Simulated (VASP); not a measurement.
# Be₁₂N: drag along a line

Be₁₂N, slab, 13 atoms in the cell. PBE, constrained relaxations along a path; PAW potentials Be, N (PBE set).

Path: drag along a line, N hops from a hollow site to the next hollow site of Be(100).

## Input

INCAR:
```
SYSTEM = Be12N
PREC = Normal ; ENCUT = 400
EDIFF = 1E-6 ; ISMEAR = 1
SIGMA = 0.1 ; LREAL = .False.
LASPH = .True. ; NELM = 100
ALGO = Normal ; LWAVE = .False.
LCHARG = .False. ; IBRION = 2
NSW = 60 ; ISIF = 2
EDIFFG = -0.03 ; POTIM = 0.5
KPAR = 2
```

KPOINTS:
```
k-points
0
Gamma
  3 3 1
```

POSCAR.step1:
```
Be12N
1.0
    5.0124838052      0.0000000000      0.0000000000
    0.0000000000      5.0124838052      0.0000000000
    0.0000000000      0.0000000000     17.6762419026
Be N
12 1
Selective dynamics
Direct
    0.0000000000      0.0000000000      0.3394386676  F F F
    0.5000000000      0.0000000000      0.3394386676  F F F
    0.0000000000      0.5000000000      0.3394386676  F F F
    0.5000000000      0.5000000000      0.3394386676  F F F
    0.2500000000      0.2500000000      0.4103316186  T T T
    0.7500000000      0.2500000000      0.4103316186  T T T
    0.2500000000      0.7500000000      0.4103316186  T T T
    0.7500000000      0.7500000000      0.4103316186  T T T
    0.0000000000      0.0000000000      0.4812245696  T T T
    0.5000000000      0.0000000000      0.4812245696  T T T
    0.0000000000      0.5000000000      0.4812245696  T T T
    0.5000000000      0.5000000000      0.4812245696  T T T
    0.2500000000      0.2500000000      0.5095111253  F T T
```

POSCAR.step2:
```
Be12N
1.0
    5.0124838052      0.0000000000      0.0000000000
    0.0000000000      5.0124838052      0.0000000000
    0.0000000000      0.0000000000     17.6762419026
Be N
12 1
Selective dynamics
Direct
    0.0000000000      0.0000000000      0.3394386676  F F F
    0.5000000000      0.0000000000      0.3394386676  F F F
    0.0000000000      0.5000000000      0.3394386676  F F F
    0.5000000000      0.5000000000      0.3394386676  F F F
    0.2500000000      0.2500000000      0.4103316186  T T T
    0.7500000000      0.2500000000      0.4103316186  T T T
    0.2500000000      0.7500000000      0.4103316186  T T T
    0.7500000000      0.7500000000      0.4103316186  T T T
    0.0000000000      0.0000000000      0.4812245696  T T T
    0.5000000000      0.0000000000      0.4812245696  T T T
    0.0000000000      0.5000000000      0.4812245696  T T T
    0.5000000000      0.5000000000      0.4812245696  T T T
    0.1500000000      0.2500000000      0.5095111253  F T T
```

POSCAR.step3:
```
Be12N
1.0
    5.0124838052      0.0000000000      0.0000000000
    0.0000000000      5.0124838052      0.0000000000
    0.0000000000      0.0000000000     17.6762419026
Be N
12 1
Selective dynamics
Direct
    0.0000000000      0.0000000000      0.3394386676  F F F
    0.5000000000      0.0000000000      0.3394386676  F F F
    0.0000000000      0.5000000000      0.3394386676  F F F
    0.5000000000      0.5000000000      0.3394386676  F F F
    0.2500000000      0.2500000000      0.4103316186  T T T
    0.7500000000      0.2500000000      0.4103316186  T T T
    0.2500000000      0.7500000000      0.4103316186  T T T
    0.7500000000      0.7500000000      0.4103316186  T T T
    0.0000000000      0.0000000000      0.4812245696  T T T
    0.5000000000      0.0000000000      0.4812245696  T T T
    0.0000000000      0.5000000000      0.4812245696  T T T
    0.5000000000      0.5000000000      0.4812245696  T T T
    0.0750000000      0.2500000000      0.5095111253  F T T
```

POSCAR.step4:
```
Be12N
1.0
    5.0124838052      0.0000000000      0.0000000000
    0.0000000000      5.0124838052      0.0000000000
    0.0000000000      0.0000000000     17.6762419026
Be N
12 1
Selective dynamics
Direct
    0.0000000000      0.0000000000      0.3394386676  F F F
    0.5000000000      0.0000000000      0.3394386676  F F F
    0.0000000000      0.5000000000      0.3394386676  F F F
    0.5000000000      0.5000000000      0.3394386676  F F F
    0.2500000000      0.2500000000      0.4103316186  T T T
    0.7500000000      0.2500000000      0.4103316186  T T T
    0.2500000000      0.7500000000      0.4103316186  T T T
    0.7500000000      0.7500000000      0.4103316186  T T T
    0.0000000000      0.0000000000      0.4812245696  T T T
    0.5000000000      0.0000000000      0.4812245696  T T T
    0.0000000000      0.5000000000      0.4812245696  T T T
    0.5000000000      0.5000000000      0.4812245696  T T T
    0.0000000000      0.2500000000      0.5095111253  F T T
```

POSCAR.step5:
```
Be12N
1.0
    5.0124838052      0.0000000000      0.0000000000
    0.0000000000      5.0124838052      0.0000000000
    0.0000000000      0.0000000000     17.6762419026
Be N
12 1
Selective dynamics
Direct
    0.0000000000      0.0000000000      0.3394386676  F F F
    0.5000000000      0.0000000000      0.3394386676  F F F
    0.0000000000      0.5000000000      0.3394386676  F F F
    0.5000000000      0.5000000000      0.3394386676  F F F
    0.2500000000      0.2500000000      0.4103316186  T T T
    0.7500000000      0.2500000000      0.4103316186  T T T
    0.2500000000      0.7500000000      0.4103316186  T T T
    0.7500000000      0.7500000000      0.4103316186  T T T
    0.0000000000      0.0000000000      0.4812245696  T T T
    0.5000000000      0.0000000000      0.4812245696  T T T
    0.0000000000      0.5000000000      0.4812245696  T T T
    0.5000000000      0.5000000000      0.4812245696  T T T
   -0.0750000000      0.2500000000      0.5095111253  F T T
```

POSCAR.step6:
```
Be12N
1.0
    5.0124838052      0.0000000000      0.0000000000
    0.0000000000      5.0124838052      0.0000000000
    0.0000000000      0.0000000000     17.6762419026
Be N
12 1
Selective dynamics
Direct
    0.0000000000      0.0000000000      0.3394386676  F F F
    0.5000000000      0.0000000000      0.3394386676  F F F
    0.0000000000      0.5000000000      0.3394386676  F F F
    0.5000000000      0.5000000000      0.3394386676  F F F
    0.2500000000      0.2500000000      0.4103316186  T T T
    0.7500000000      0.2500000000      0.4103316186  T T T
    0.2500000000      0.7500000000      0.4103316186  T T T
    0.7500000000      0.7500000000      0.4103316186  T T T
    0.0000000000      0.0000000000      0.4812245696  T T T
    0.5000000000      0.0000000000      0.4812245696  T T T
    0.0000000000      0.5000000000      0.4812245696  T T T
    0.5000000000      0.5000000000      0.4812245696  T T T
   -0.1500000000      0.2500000000      0.5095111253  F T T
```

POSCAR.step7:
```
Be12N
1.0
    5.0124838052      0.0000000000      0.0000000000
    0.0000000000      5.0124838052      0.0000000000
    0.0000000000      0.0000000000     17.6762419026
Be N
12 1
Selective dynamics
Direct
    0.0000000000      0.0000000000      0.3394386676  F F F
    0.5000000000      0.0000000000      0.3394386676  F F F
    0.0000000000      0.5000000000      0.3394386676  F F F
    0.5000000000      0.5000000000      0.3394386676  F F F
    0.2500000000      0.2500000000      0.4103316186  T T T
    0.7500000000      0.2500000000      0.4103316186  T T T
    0.2500000000      0.7500000000      0.4103316186  T T T
    0.7500000000      0.7500000000      0.4103316186  T T T
    0.0000000000      0.0000000000      0.4812245696  T T T
    0.5000000000      0.0000000000      0.4812245696  T T T
    0.0000000000      0.5000000000      0.4812245696  T T T
    0.5000000000      0.5000000000      0.4812245696  T T T
   -0.2500000000      0.2500000000      0.5095111253  F T T
```

Commands (each step's output is kept before the next begins):
```
cat potpaw_PBE.64/Be/POTCAR potpaw_PBE.64/N/POTCAR > POTCAR
cp POSCAR.step1 POSCAR
mpirun -np 4 vasp_std > vasp.out
cp POSCAR.step2 POSCAR
mpirun -np 4 vasp_std > vasp.out
cp POSCAR.step3 POSCAR
mpirun -np 4 vasp_std > vasp.out
cp POSCAR.step4 POSCAR
mpirun -np 4 vasp_std > vasp.out
cp POSCAR.step5 POSCAR
mpirun -np 4 vasp_std > vasp.out
cp POSCAR.step6 POSCAR
mpirun -np 4 vasp_std > vasp.out
cp POSCAR.step7 POSCAR
mpirun -np 4 vasp_std > vasp.out
```

## Result

- Barrier (eV): 1.992
- Ionic steps, all stages: 117
- Electronic steps, all stages: 1157

Energy along the pull:

| Share of the way | Energy above the start (eV) |
|---|---|
| 0 | 0.000 |
| 0.2 | 0.790 |
| 0.35 | 1.907 |
| 0.5 | 1.992 |
| 0.65 | 1.907 |
| 0.8 | 0.790 |
| 1 | 0.000 |

The slab is body-centred cubic Be(100), which isn't the element's stable structure, in-plane cell 5.01 × 5.01 Å, with 3 × 3 k points.

Limits: the adatom repeats in each 2 x 2 surface cell, and the slab has three layers.

VASP 6.6.1 took 965 s on 4 cores (Intel Xeon Platinum 8259CL @ 2.50GHz (Skylake/Cascade Lake)), a shared host.
